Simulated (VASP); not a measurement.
Method: PBEsol GGA, VASP's PBE PAW potentials (set 64) (plane waves; VASP). Each cell was relaxed at this level, without spin-orbit coupling.

Q: Which of these comes out without a gap?
A) P, Cmce (64)
B) GeS, Pnma (62)
C) Al2O3, R-3c (167)
D) WSe2, P6_3/mmc (194)

A: A, P, Cmce (64). The others have gaps of 1.00 eV (WSe2, P6_3/mmc (194)), 0.82 eV (GeS, Pnma (62)), 6.04 eV (Al2O3, R-3c (167)).
